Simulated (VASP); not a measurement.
OSZICAR of a VASP run on Al$_{36}$N$_{35}$:

**OSZICAR**
```
...
RMM:   4    -0.535173968077E+03    0.67845E-03   -0.79718E-03   708   0.184E-01    0.725E-02
RMM:   5    -0.535174056052E+03   -0.87975E-04   -0.99980E-04   742   0.728E-02    0.527E-02
RMM:   6    -0.535174076742E+03   -0.20690E-04   -0.23576E-04   731   0.329E-02    0.300E-02
RMM:   7    -0.535174079445E+03   -0.27031E-05   -0.52439E-05   576   0.165E-02
  23 F= -.53517408E+03 E0= -.53517408E+03  d E =-.564917E-01  mag=     1.0000
       N       E                     dE             d eps       ncg     rms          rms(c)
DAV:   1    -0.535183762410E+03   -0.96857E-02   -0.25487E+00   708   0.416E+00    0.275E-01
RMM:   2    -0.535185833114E+03   -0.20707E-02   -0.43702E-02   708   0.482E-01    0.157E-01
RMM:   3    -0.535185291094E+03    0.54202E-03   -0.48241E-03   708   0.167E-01    0.922E-02
RMM:   4    -0.535185130518E+03    0.16058E-03   -0.18477E-03   708   0.881E-02    0.334E-02
RMM:   5    -0.535185148398E+03   -0.17880E-04   -0.21896E-04   733   0.344E-02    0.238E-02
RMM:   6    -0.535185152471E+03   -0.40726E-05   -0.54692E-05   573   0.155E-02
  24 F= -.53518515E+03 E0= -.53518515E+03  d E =-.675647E-01  mag=     1.0000
       N       E                     dE             d eps       ncg     rms          rms(c)
DAV:   1    -0.535197308074E+03   -0.12160E-01   -0.60400E-01   744   0.200E+00    0.134E-01
RMM:   2    -0.535197918157E+03   -0.61008E-03   -0.10543E-02   708   0.234E-01    0.755E-02
RMM:   3    -0.535197825226E+03    0.92931E-04   -0.11522E-03   708   0.808E-02    0.453E-02
RMM:   4    -0.535197787257E+03    0.37969E-04   -0.43152E-04   708   0.429E-02    0.159E-02
RMM:   5    -0.535197793019E+03   -0.57628E-05   -0.64745E-05   589   0.172E-02
  25 F= -.53519779E+03 E0= -.53519779E+03  d E =-.126405E-01  mag=     1.0000
       N       E                     dE             d eps       ncg     rms          rms(c)
DAV:   1    -0.535206456868E+03   -0.86696E-02   -0.27852E+00   708   0.429E+00    0.287E-01
RMM:   2    -0.535209294247E+03   -0.28374E-02   -0.48958E-02   708   0.504E-01    0.162E-01
RMM:   3    -0.535208869024E+03    0.42522E-03   -0.53970E-03   708   0.175E-01    0.985E-02
RMM:   4    -0.535208694184E+03    0.17484E-03   -0.20194E-03   708   0.931E-02    0.358E-02
RMM:   5    -0.535208721592E+03   -0.27408E-04   -0.31085E-04   752   0.374E-02    0.265E-02
RMM:   6    -0.535208726944E+03   -0.53518E-05   -0.59211E-05   586   0.168E-02
  26 F= -.53520873E+03 E0= -.53520873E+03  d E =-.235745E-01  mag=     1.0000
       N       E                     dE             d eps       ncg     rms          rms(c)
DAV:   1    -0.535215950112E+03   -0.72285E-02   -0.56651E-01   744   0.195E+00    0.127E-01
RMM:   2    -0.535216586373E+03   -0.63626E-03   -0.97513E-03   708   0.228E-01    0.685E-02
RMM:   3    -0.535216541640E+03    0.44733E-04   -0.11032E-03   708   0.796E-02    0.435E-02
RMM:   4    -0.535216509751E+03    0.31888E-04   -0.40157E-04   708   0.418E-02    0.166E-02
RMM:   5    -0.535216516341E+03   -0.65895E-05   -0.66445E-05   590   0.168E-02
  27 F= -.53521652E+03 E0= -.53521652E+03  d E =-.778940E-02  mag=     1.0000
       N       E                     dE             d eps       ncg     rms          rms(c)
DAV:   1    -0.535220338701E+03   -0.38290E-02   -0.22307E+00   708   0.387E+00    0.254E-01
RMM:   2    -0.535222857036E+03   -0.25183E-02   -0.38531E-02   708   0.454E-01    0.137E-01
RMM:   3    -0.535222671899E+03    0.18514E-03   -0.43304E-03   708   0.158E-01    0.865E-02
RMM:   4    -0.535222543739E+03    0.12816E-03   -0.16044E-03   708   0.835E-02    0.303E-02
RMM:   5    -0.535222569384E+03   -0.25645E-04   -0.26620E-04   754   0.336E-02    0.230E-02
RMM:   6    -0.535222573424E+03   -0.40401E-05   -0.53709E-05   574   0.155E-02
  28 F= -.53522257E+03 E0= -.53522257E+03  d E =-.138465E-01  mag=     1.0000
       N       E                     dE             d eps       ncg     rms          rms(c)
DAV:   1    -0.535228235800E+03   -0.56664E-02   -0.68593E-01   740   0.212E+00    0.142E-01
RMM:   2    -0.535228997240E+03   -0.76144E-03   -0.11396E-02   708   0.244E-01    0.730E-02
RMM:   3    -0.535228983436E+03    0.13805E-04   -0.13854E-03   712   0.880E-02    0.463E-02
RMM:   4    -0.535228963856E+03    0.19580E-04   -0.39922E-04   708   0.431E-02    0.193E-02
RMM:   5    -0.535228972343E+03   -0.84874E-05   -0.73743E-05   593   0.180E-02
  29 F= -.53522897E+03 E0= -.53522897E+03  d E =-.639892E-02  mag=     1.0000
       N       E                     dE             d eps       ncg     rms          rms(c)
DAV:   1    -0.535230851913E+03   -0.18881E-02   -0.65654E-01   724   0.208E+00    0.139E-01
RMM:   2    -0.535231593205E+03   -0.74129E-03   -0.11004E-02   708   0.241E-01    0.722E-02
RMM:   3    -0.535231581233E+03    0.11972E-04   -0.13343E-03   712   0.866E-02    0.461E-02
RMM:   4    -0.535231562237E+03    0.18996E-04   -0.39423E-04   708   0.429E-02    0.177E-02
RMM:   5    -0.535231570585E+03   -0.83475E-05   -0.72572E-05   594   0.180E-02
  30 F= -.53523157E+03 E0= -.53523157E+03  d E =-.899716E-02  mag=     1.0000
       N       E                     dE             d eps       ncg     rms          rms(c)
DAV:   1    -0.535231618346E+03   -0.56109E-04   -0.30487E-02   816   0.448E-01    0.301E-02
RMM:   2    -0.535231655702E+03   -0.37356E-04   -0.53324E-04   708   0.533E-02    0.167E-02
RMM:   3    -0.535231655902E+03   -0.19968E-06   -0.66988E-05   609   0.194E-02    0.112E-02
RMM:   4    -0.535231655266E+03    0.63618E-06   -0.18836E-05   436   0.955E-03
  31 F= -.53523166E+03 E0= -.53523166E+03  d E =-.908184E-02  mag=     1.0000
       N       E                     dE             d eps       ncg     rms          rms(c)
DAV:   1    -0.535234935041E+03   -0.32791E-02   -0.51826E-01   708   0.186E+00    0.129E-01
RMM:   2    -0.535235552716E+03   -0.61768E-03   -0.91780E-03   708   0.222E-01    0.672E-02
RMM:   3    -0.535235531411E+03    0.21306E-04   -0.10995E-03   712   0.791E-02    0.428E-02
RMM:   4    -0.535235507760E+03    0.23651E-04   -0.35566E-04   708   0.404E-02    0.160E-02
RMM:   5    -0.535235514475E+03   -0.67154E-05   -0.62803E-05   579   0.167E-02
  32 F= -.53523551E+03 E0= -.53523551E+03  d E =-.385921E-02  mag=     1.0000
       N       E                     dE             d eps       ncg     rms          rms(c)
DAV:   1    -0.535236066614E+03   -0.55885E-03   -0.29769E-01   740   0.141E+00    0.976E-02
RMM:   2    -0.535236432313E+03   -0.36570E-03   -0.53662E-03   708   0.170E-01    0.520E-02
RMM:   3    -0.535236422075E+03    0.10238E-04   -0.64599E-04   714   0.606E-02    0.337E-02
RMM:   4    -0.535236408189E+03    0.13887E-04   -0.21365E-04   708   0.314E-02    0.121E-02
RMM:   5    -0.535236411905E+03   -0.37164E-05   -0.36202E-05   504   0.131E-02
  33 F= -.53523641E+03 E0= -.53523641E+03  d E =-.475664E-02  mag=     1.0000
       N       E                     dE             d eps       ncg     rms          rms(c)
DAV:   1    -0.535238483633E+03   -0.20754E-02   -0.68474E-01   708   0.215E+00    0.145E-01
RMM:   2    -0.535239197282E+03   -0.71365E-03   -0.11704E-02   708   0.251E-01    0.750E-02
RMM:   3    -0.535239135470E+03    0.61812E-04   -0.13881E-03   708   0.892E-02    0.464E-02
RMM:   4    -0.535239102577E+03    0.32894E-04   -0.47348E-04   708   0.455E-02    0.170E-02
RMM:   5    -0.535239110737E+03   -0.81600E-05   -0.82507E-05   629   0.188E-02
  34 F= -.53523911E+03 E0= -.53523911E+03  d E =-.269883E-02  mag=     1.0000
       N       E                     dE             d eps       ncg     rms          rms(c)
DAV:   1    -0.535239180980E+03   -0.78403E-04   -0.46274E-02   800   0.559E-01    0.378E-02
RMM:   2    -0.535239232405E+03   -0.51425E-04   -0.81666E-04   708   0.666E-02    0.207E-02
RMM:   3    -0.535239228947E+03    0.34584E-05   -0.99957E-05   691   0.240E-02    0.133E-02
RMM:   4    -0.535239226940E+03    0.20067E-05   -0.34373E-05   504   0.124E-02
  35 F= -.53523923E+03 E0= -.53523923E+03  d E =-.281504E-02  mag=     1.0000
       N       E                     dE             d eps       ncg     rms          rms(c)
DAV:   1    -0.535240416292E+03   -0.11873E-02   -0.27946E-01   724   0.134E+00    0.925E-02
RMM:   2    -0.535240728941E+03   -0.31265E-03   -0.46331E-03   708   0.155E-01    0.473E-02
RMM:   3    -0.535240718048E+03    0.10893E-04   -0.57689E-04   710   0.566E-02    0.281E-02
RMM:   4    -0.535240713042E+03    0.50057E-05   -0.16065E-04   704   0.272E-02    0.120E-02
RMM:   5    -0.535240716483E+03   -0.34405E-05   -0.30162E-05   486   0.115E-02
  36 F= -.53524072E+03 E0= -.53524072E+03  d E =-.148954E-02  mag=     1.0000
       N       E                     dE             d eps       ncg     rms          rms(c)
DAV:   1    -0.535240844393E+03   -0.13135E-03   -0.81435E-02   744   0.723E-01    0.498E-02
RMM:   2    -0.535240937328E+03   -0.92936E-04   -0.13649E-03   708   0.844E-02    0.259E-02
RMM:   3    -0.535240934993E+03    0.23350E-05   -0.17237E-04   710   0.309E-02    0.156E-02
RMM:   4    -0.535240933805E+03    0.11889E-05   -0.48532E-05   565   0.150E-02
  37 F= -.53524093E+03 E0= -.53524093E+03  d E =-.170686E-02  mag=     1.0000
       N       E                     dE             d eps       ncg     rms          rms(c)
DAV:   1    -0.535241565726E+03   -0.63073E-03   -0.27543E-01   724   0.131E+00    0.928E-02
RMM:   2    -0.535241850150E+03   -0.28442E-03   -0.47671E-03   708   0.155E-01    0.480E-02
RMM:   3    -0.535241830252E+03    0.19898E-04   -0.57597E-04   708   0.559E-02    0.300E-02
RMM:   4    -0.535241819787E+03    0.10465E-04   -0.18506E-04   708   0.281E-02    0.120E-02
RMM:   5    -0.535241823102E+03   -0.33151E-05   -0.31079E-05   487   0.116E-02
  38 F= -.53524182E+03 E0= -.53524182E+03  d E =-.889297E-03  mag=     1.0000
```

Q: Which electronic solver shows in the log?

A: Each ionic step opens with blocked Davidson (DAV) and goes on with RMM-DIIS (RMM). The INCAR had ALGO = Fast.

Q: How was spin treated?

A: Collinear spin (ISPIN = 2): the summary line carries one mag value, 1.00 μB in the cell.

Q: Can the final energy be trusted as converged?

A: Self-consistency was reached. It stopped with EDIFF = 1E-5, NELM = 100, NSW = 60 and EDIFFG = -0.03 after 38 ionic steps (PBE GGA, plane waves, VASP's PBE PAW potentials (set 64)).  The cell is charged, with a uniform compensating background. The supercell is sampled at Γ alone, which is coarse: total energies, pressure and levels can be off, energies of defects by several tenths of an eV.

The cell is a supercell with a defect, built from AlN (wurtzite): vac_N, charge +2. The total moment is imposed (NUPDOWN), so this need not be the lowest spin state.
